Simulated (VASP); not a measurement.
# MgCl₂: dipole of a molecule

MgCl₂, molecule in box, 3 atoms in the cell. HSE06; PAW potentials Cl, Mg (PBE set).

Vacuum between images (Å): 15; Starting geometry: molecule relaxed first with PBE.

## Input

INCAR:
```
SYSTEM = MgCl2
ALGO = All
DIPOL = 0.5 0.5 0.5
EDIFF = 1E-7
ENCUT = 470
GGA = PE
HFSCREEN = 0.2
IDIPOL = 4
ISEARCH = 1
ISMEAR = 0
ISYM = 0
LASPH = .TRUE.
LCHARG = .FALSE.
LDIPOL = .TRUE.
LHFCALC = .TRUE.
LREAL = .FALSE.
LVHAR = .TRUE.
LWAVE = .FALSE.
NELM = 120
PREC = Accurate
PRECFOCK = Fast
SIGMA = 0.01
```

KPOINTS:
```
Automatic mesh
0
Gamma
  1 1 1
  0 0 0
```

POSCAR:
```
MgCl2
1.0
   19.1500000000      0.0000000000      0.0000000000
    0.0000000000     19.1500000000      0.0000000000
    0.0000000000      0.0000000000     19.1500000000
Cl Mg
2 1
Direct
    0.5245242257      0.6083191175      0.5248525042
    0.4754757743      0.3916808825      0.4751474958
    0.4998952962      0.5000290062      0.4999756485
```

Commands:
```
cat potpaw_PBE.64/Cl/POTCAR potpaw_PBE.64/Mg/POTCAR > POTCAR
mpirun -np 4 vasp_gam > vasp.out
```

## Result

- Dipole moment (D): 0.01
- HOMO under the vacuum level (eV): 8.60
- HOMO-LUMO gap (eV): 6.42

VASP 6.6.1 took 514 s on 4 cores (AMD EPYC 7R43 (Zen 3)), a shared host.
